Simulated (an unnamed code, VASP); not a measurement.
# SnSeS in VASP and in the unnamed code

```
CELL_PARAMETERS angstrom
3.74512 0.00000 0.00000
-1.87256 3.24337 0.00000
0.00000 0.00000 32.00000
ATOMIC_POSITIONS crystal
Sn 0.00000 0.00000 0.50164
S 0.33333 0.66667 0.54737
Se 0.66667 0.33333 0.45100
```

The cell was built by a generator and needn't be a form met in nature.

Alike in both runs: functional PBE; dispersion D3(BJ); k mesh 9 × 9 × 1; occupations gaussian, width 0.02 eV; no spin polarisation.

The unnamed code relaxed the structure, and its values are those at the end. VASP's run is a single point on that final structure, the one shown.

|  | VASP | unnamed code |
| --- | --- | --- |
| version | VASP 6.6.1 | unnamed code |
| potentials or method | VASP PAW PBE potentials, release 64 (Sn_d, S, Se) | scalar-relativistic, plane waves, PAW |
| plane-wave cutoff (eV) | 520 | 420 |
| valence electrons in the cell | 26 | 36 |

|  | VASP | unnamed code | unnamed code less VASP |
| --- | --- | --- | --- |
| gap on the k mesh at the Fermi level (eV) | 0.99 | 0.99 | +0.004 |
| least direct gap on the mesh (eV) | 1.43 | 1.43 | +0.002 |
| rms of the force components (eV/Å) | 0.006 | 0.001 | -0.0057 |

The two sets of potentials don't hold the same shells in valence.

Caveats: spin-orbit coupling is left out, which moves the levels of the heavy elements.
